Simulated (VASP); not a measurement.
# LaHg2 in VASP: single point with r2SCAN

Aim: the single point of LaHg2 with r2SCAN.

Everything below comes from runs of VASP 6.6.1. Logs are shortened: lines on timing, memory, paths and dates and some standing lists are left out, and cuts for length are marked.

## 1. The cell of the first run

The typed cell holds 3 atoms: a = 4.881 Å, b = 4.881 Å, c = 3.520 Å, α = 90.00°, β = 90.00°, γ = 60.00°.

## 2. Single point, r2SCAN

POSCAR

```
LaHg2
1.0
    2.4402820000      4.2266880000      0.0000000000
   -2.4402820000      4.2266880000      0.0000000000
    0.0000000000      0.0000000000      3.5198420000
La Hg
1 2
Direct
    0.0000000000      0.0000000000      0.0000000000
    0.3333000000      0.3334000000      0.5000000000
    0.6666000000      0.6667000000      0.5000000000
```

INCAR.step1

```
SYSTEM = LaHg2
PREC = Accurate
ENCUT = 520
ISMEAR = -1
SIGMA = 0.0618
LREAL = .False.
LASPH = .True.
NELM = 80
NBANDS = 24
GGA = PE
ALGO = Normal
EDIFF = 1E-4
LWAVE = .True.
LCHARG = .False.
```

INCAR.step2

```
SYSTEM = LaHg2
PREC = Accurate
ENCUT = 520
EDIFF = 1E-6
ISMEAR = -1
SIGMA = 0.0618
LREAL = .False.
LASPH = .True.
NELM = 80
ALGO = Normal
ISIF = 2
LWAVE = .False.
LCHARG = .False.
METAGGA = R2SCAN
LMIXTAU = .True.
NBANDS = 24
ISTART = 1
```

KPOINTS

```
regular mesh
0
Gamma
  8 8 10
  0 0 0
```

Potentials or basis: VASP PAW PBE potentials, release 64 (La, Hg).

Started as:

```console
$ cat potpaw_PBE.64/La/POTCAR potpaw_PBE.64/Hg/POTCAR > POTCAR
$ cp INCAR.step1 INCAR
$ mpirun -np 1 vasp_std > vasp.out
$ cp INCAR.step2 INCAR
$ mpirun -np 1 vasp_std > vasp.out
```

OUTCAR:

```text
SYSTEM = LaHg2
   PREC = Accurate
   ENCUT = 520
   EDIFF = 1E-6
   ISMEAR = -1
   LREAL = .False.
   LASPH = .True.
   NELM = 80
   ISIF = 2
   METAGGA = R2SCAN
   ISTART = 1

 ion  position               nearest neighbor table
   1  0.000  0.000  0.000-   3 3.32   3 3.32   2 3.32   2 3.32   2 3.32   3 3.32   2 3.32   3 3.32
                             3 3.32   3 3.32   2 3.32   2 3.32
   2  0.333  0.333  0.500-   3 2.82   3 2.82   3 2.82   1 3.32   1 3.32   1 3.32   1 3.32   1 3.32
                             1 3.32
   3  0.667  0.667  0.500-   2 2.82   2 2.82   2 2.82   1 3.32   1 3.32   1 3.32   1 3.32   1 3.32
                             1 3.32

  LATTYP: Found a hexagonal cell.
 ALAT       =     4.8805601819
 C/A-ratio  =     0.7211963113

  Lattice vectors:

 A1 = (   2.4402820000,  -4.2266880000,   0.0000000000)
 A2 = (   2.4402820000,   4.2266880000,   0.0000000000)
 A3 = (   0.0000000000,   0.0000000000,   3.5198420000)

Analysis of symmetry for initial positions (statically):
=====================================================================
 Subroutine PRICEL returns:
 Original cell was already a primitive cell.

 Routine SETGRP: Setting up the symmetry group for a
 hexagonal supercell.

 Subroutine GETGRP returns: Found  4 space group operations
 (whereof  4 operations were pure point group operations)
 out of a pool of 24 trial point group operations.

The static configuration has the point symmetry C_2v.

Analysis of symmetry for dynamics (positions and initial velocities):
=====================================================================
 Subroutine PRICEL returns:
 Original cell was already a primitive cell.

 Routine SETGRP: Setting up the symmetry group for a
 hexagonal supercell.

 Subroutine GETGRP returns: Found  4 space group operations
 (whereof  4 operations were pure point group operations)
 out of a pool of 24 trial point group operations.

The dynamic configuration has the point symmetry C_2v.

 Subroutine INISYM returns: Found  4 space group operations
 (whereof  4 operations are pure point group operations),
 and found     1 'primitive' translations

----------------------------------------------------------------------------------------
[... 88 lines left out ...]
   ICHARG =      0    charge: 1-file 2-atom 10-const
   ISPIN  =      1    spin polarized calculation?
   LNONCOLLINEAR =      F non collinear calculations
   LSORBIT =      F    spin-orbit coupling
   LASPH  =      T    aspherical Exc in radial PAW
   ENCUT  =  520.0 eV  38.22 Ry    6.18 a.u.   9.07  9.07  6.54*2*pi/ulx,y,z
   NELM   =     80;   NELMIN=  2; NELMDL=  0     # of ELM steps
   EDIFF  = 0.1E-05   stopping-criterion for ELM
   LREAL  =      F    real-space projection
   EDIFFG = 0.1E-04   stopping-criterion for IOM
   NSW    =      0    number of steps for IOM
   IBRION =     -1    ionic relax: 0-MD 1-quasi-New 2-CG
   NFREE  =      0    steps in history (QN), initial steepest desc. (CG)
   ISIF   =      2    stress and relaxation
   ISYM   =      2    0-nonsym 1-usesym 2-fastsym
   POTIM  = 0.5000    time-step for ionic-motion
   TEBEG  =    0.0;   TEEND  =   0.0 temperature during run
   PSTRESS=    0.0 pullay stress
   NELECT =      35.0000    total number of electrons
   NUPDOWN=      -1.0000    fix difference up-down
   EMIN   =  10.00;   EMAX   =-10.00  energy-range for DOS
   EFERMI =   0.00;   METHOD = LEGACY
   ISMEAR =    -1;   SIGMA  =   0.06  broadening in eV -4-tet -1-fermi 0-gaus
   EFERMI_NEDOS =   21; number of points for ismear=-14 and -15
   IALGO  =     38    algorithm
   IMIX   =      4    mixing-type and parameters
     AMIX     =   0.40;   BMIX     =  1.00
     AMIX_MAG =   1.60;   BMIX_MAG =  1.00
  volume/ion in A,a.u.               =      24.20       163.33
  Fermi-wavevector in a.u.,A,eV,Ry     =   1.283610  2.425671 22.417698  1.647654
  Thomas-Fermi vector in A             =   2.415853
   LORBIT       =      0    0 simple, 1 ext, 2 COOP (PROOUT), +10 PAW based schemes
   METAGGA = R2SCAN    functional components
   LHFCALC =     F    Hartree Fock is set to
   AEXX    =    0.0000 exact exchange contribution
   IVDW    =     0    specifies the selected vdW correction
   LEPSILON=     F    determine dielectric tensor
   LRPA    =     F    only Hartree local field effects (RPA)
 non-spin polarized calculation
  energy-cutoff  :      520.00
  volume of cell :       72.61
 maximum number of plane-waves:      1978
   NGX = 19   NGY = 19   NGZ = 13

 number of electron      34.9999998 magnetization

 Free energy of the ion-electron system (eV)
  ---------------------------------------------------
  ext. energy  EPLUGINS =         0.00000000
  ---------------------------------------------------
  free energy    TOTEN  =      -130.05722275 eV

  energy without entropy =     -130.03245173  energy(sigma->0) =     -130.04483724

 E-fermi :   6.6703     XC(G=0): -11.7764

 val. band max:        6.6439369355   @ k =   0.5000   0.5000   0.4000
 cond. band min:       6.6715290524   @ k =   0.1250  -0.0000   0.4000
 fundamental gap:      0.0275921169
 Fermi energy:         6.6703396874

 k-point     1 :       0.0000    0.0000    0.0000
  band No.  band energies     occupation
      1     -27.5972      2.00000
      2     -10.9399      2.00000
      3     -10.9399      2.00000
      4     -10.3607      2.00000
      5      -2.7086      2.00000
      6      -1.8472      2.00000
[... 637 lines left out ...]
     23       8.9512      0.00000
     24       8.9951      0.00000

 [... further k-points ...]

------------------------ aborting loop because EDIFF is reached ----------------------------------------

  FORCE on cell =-STRESS in cart. coord.  units (eV):
  Direction    XX          YY          ZZ          XY          YZ          ZX
  --------------------------------------------------------------------------------------
  -------------------------------------------------------------------------------------
  Total        3.8788745      3.8807655      2.5624285      0.0000000      0.0000000      0.0000000
  in kB       85.5899832     85.6317082     56.5417130      0.0000000      0.0000000      0.0000000
  external PRESSURE =      75.9211348 kB  Pullay stress =       0.0000000 kB

 VOLUME and BASIS-vectors are now :
 -----------------------------------------------------------------------------
  energy-cutoff  :      520.00
  volume of cell :       72.61
      direct lattice vectors                 reciprocal lattice vectors
     2.440282000  4.226688000  0.000000000     0.204894352  0.118295933  0.000000000
    -2.440282000  4.226688000  0.000000000    -0.204894352  0.118295933  0.000000000
     0.000000000  0.000000000  3.519842000     0.000000000  0.000000000  0.284103661

 POSITION                                       TOTAL-FORCE (eV/Angst)
 -----------------------------------------------------------------------------------
      0.00000      0.00000      0.00000        -0.001275      0.000000      0.000000
     -0.00024      2.81793      1.75992         0.000637     -0.002082      0.000000
     -0.00024      5.63544      1.75992         0.000637      0.002082      0.000000
 -----------------------------------------------------------------------------------
    total drift:                               -0.000014      0.000000      0.000000

  FREE ENERGIE OF THE ION-ELECTRON SYSTEM (eV)
  ---------------------------------------------------
  free  energy   TOTEN  =      -130.0572227508 eV

  energy  without entropy=     -130.0324517332  energy(sigma->0) =     -130.04483724
```

OSZICAR.step1:

```text
N       E                     dE             d eps       ncg     rms          rms(c)
DAV:   1     0.306286932865E+03    0.30629E+03   -0.14783E+04  6472   0.210E+03
DAV:   2     0.353566808976E+02   -0.27093E+03   -0.23799E+03  7080   0.338E+02
DAV:   3    -0.435290930473E+01   -0.39710E+02   -0.38262E+02  8120   0.136E+02
DAV:   4    -0.767915252831E+01   -0.33262E+01   -0.30461E+01 10480   0.322E+01
DAV:   5    -0.777358416113E+01   -0.94432E-01   -0.94056E-01  7640   0.547E+00    0.732E+00
DAV:   6    -0.655152410694E+01    0.12221E+01   -0.97160E+00 10392   0.245E+01    0.609E+00
DAV:   7    -0.653948688646E+01    0.12037E-01   -0.55198E-01  8960   0.816E+00    0.346E+00
DAV:   8    -0.653048197202E+01    0.90049E-02   -0.20957E-01  9304   0.324E+00    0.377E-01
DAV:   9    -0.652795338568E+01    0.25286E-02   -0.13983E-02  9640   0.975E-01    0.234E-01
DAV:  10    -0.652790163549E+01    0.51750E-04   -0.91338E-03 10664   0.641E-01    0.915E-02
DAV:  11    -0.652785915340E+01    0.42482E-04   -0.55765E-04  7592   0.187E-01
   1 F= -.65278592E+01 E0= -.65150584E+01  d E =-.256016E-01
```

Run time: 18 min. Hardware: 1 thread of Intel Xeon 8259CL, shared host; peak memory 0.38 GiB.

What came out:

```yaml
Free_energy: -130.0572 eV
Pressure: 7.6 GPa
Band_gap_on_the_k_mesh: zero (an odd number of electrons rules out a gap without spin polarisation)
```

Forces on the atoms (eV/Å):
```
La  -0.001  0.000  0.000
Hg   0.001 -0.002  0.000
Hg   0.001  0.002  0.000
```

Caveat: the cell stands under pressure; the PAW data sets were made with another functional, which shifts forces and pressure a little; spin-orbit coupling is left out, which moves the levels of the heavy elements.

The gap in the log of VASP goes by the Fermi energy; the results here count the filled bands.